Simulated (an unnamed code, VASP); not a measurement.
One calculation of SiCF2, two programs

INCAR

```
SYSTEM = SiCF2
PREC     = Accurate       ! precision mode
ENCUT    = 520            ! plane-wave cutoff, eV
EDIFF    = 1E-7           ! SCF threshold, eV
ISMEAR   = 0              ! smearing method
SIGMA    = 0.05           ! smearing width, eV
LREAL    = .False.        ! projectors in reciprocal space
LASPH    = .True.         ! aspherical terms in the spheres
NELM     = 100            ! most SCF steps
ALGO     = Fast           ! electronic algorithm
ISIF     = 2              ! what is computed and relaxed
LWAVE    = .False.        ! write WAVECAR
LCHARG   = .False.        ! write CHGCAR
LDIPOL   = .True.       
IDIPOL   = 3            
DIPOL    = 0.5 0.5 0.380
GGA      = PE             ! functional
IVDW     = 12             ! dispersion correction
NBANDS   = 32             ! bands
```

KPOINTS

```
Automatic mesh
0
Gamma
  9 9 1
  0 0 0
```

Contents of POSCAR:

```
SiCF2
1.0
    3.1533814347      0.0000000000      0.0000000000
   -1.5766907174      2.7309084303      0.0000000000
    0.0000000000      0.0000000000     24.7119003264
C Si F
2 2 4
Direct
    0.3333333333      0.6666666667      0.2699915128
    0.0000000000      1.1666666667      0.5158629384
    0.6666666667      0.3333333333      0.2469162972
    0.3333333333      0.8333333333      0.4927877228
    0.3333333333      0.6666666667      0.3280180826
    0.6666666667      0.3333333333      0.1820985007
    0.0000000000      1.1666666667      0.5738895083
    0.3333333333      0.8333333333      0.4279699264
```

Input for the unnamed code:

```yaml
crystal:
  lattice:
    - [3.1533814347, 0.0, 0.0]
    - [-1.5766907174, 2.7309084303, 0.0]
    - [0.0, 0.0, 24.7119003264]
  atoms:
    - { symbol: C, position: [0.3333333333, 0.6666666667, 0.2699915128] }
    - { symbol: Si, position: [0.6666666667, 0.3333333333, 0.2469162972] }
    - { symbol: F, position: [0.3333333333, 0.6666666667, 0.3280180826] }
    - { symbol: F, position: [0.6666666667, 0.3333333333, 0.1820985007] }
    - { symbol: C, position: [0.0, 1.1666666667, 0.5158629384] }
    - { symbol: Si, position: [0.3333333333, 0.8333333333, 0.4927877228] }
    - { symbol: F, position: [0.0, 1.1666666667, 0.5738895083] }
    - { symbol: F, position: [0.3333333333, 0.8333333333, 0.4279699264] }
basis:
  ecutwfc: 420
kpoints:
  mp_grid: { grid: [9, 9, 1] }
hamiltonian:
  xc: pbe
  dispersion: d3bj
scf:
  occupations: { method: gaussian, width: 0.05 }
output:
  forces: true
  eigenvalues: true
efield:
  axis: 3
  dipole_correction: true
  ramp_width: 0.04
```

Alike in both runs: task single point; functional PBE; dispersion D3(BJ); k mesh 9 × 9 × 1; occupations gaussian, width 0.05 eV; no spin polarisation.

|  | VASP | unnamed code |
| --- | --- | --- |
| version | VASP 6.6.1 | unnamed code |
| potentials or method | VASP PAW PBE potentials, release 64 (C, Si, F) | scalar-relativistic, plane waves, PAW |
| plane-wave cutoff (eV) | 520 | 420 |
| valence electrons in the cell | 44 | 44 |

|  | VASP | unnamed code | unnamed code less VASP |
| --- | --- | --- | --- |
| gap on the k mesh at the Fermi level (eV) | 1.76 | 1.78 | +0.027 |
| least direct gap on the mesh (eV) | 1.76 | 1.78 | +0.027 |
| rms of the force components (eV/Å) | 0.127 | 0.050 | -0.0767 |

One of these differences is far larger than is usual between the two programs; its cause wasn't traced.

How long it took:

- unnamed code: 31 s of wall time on 1 thread of an Arm Neoverse V1, started by `dft run input.yaml --threads 1 --pin off --max-ram 3072MiB --backend cpu --events-out ev --progress --plain --runs-dir out`.

Each time is that of a single run on a shared host, so it is rough. A run may also have computed things that aren't shown. The unnamed code was a development build.
